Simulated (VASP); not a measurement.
PbI2 (1T layered) relaxed at rising pressure, in one space group throughout; other phases were not tried. The pressures are those reached. These are PBEsol GGA, VASP's PBE PAW potentials (set 64) (plane waves; VASP 6.6.1) values and carry that method's errors.

Without a dispersion term in the relaxation, distances and binding between the weakly bound layers, chains or molecules are unreliable, and so is what depends on them.

```
P (GPa)  V (Å³/atom)   k-mesh
-------  -----------  -------
-0.02         41.818    6×6×3
4.98          34.099    6×6×4
10.03         30.754    6×6×4
20.01         26.422  10×10×5
```

A change of mesh leaves a small step in the series.

### Question
Fit an equation of state and predict the volume at 30.02 GPa.

### Answer
Least squares on the third-order Birch-Murnaghan form, P = (3B0/2)(y⁷ − y⁵)[1 + (3/4)(B′ − 4)(y² − 1)] with y = (V0/V)^(1/3), gives V0 = 41.588 Å³/atom, B0 = 18 GPa and B′ = 4.0, and so 23.902 Å³/atom. The run gave 23.937 Å³/atom, +0.1 % from the fit.

Pressures at which the relaxation failed are left out.

The compound is PbI2 in the 1T layered structure.
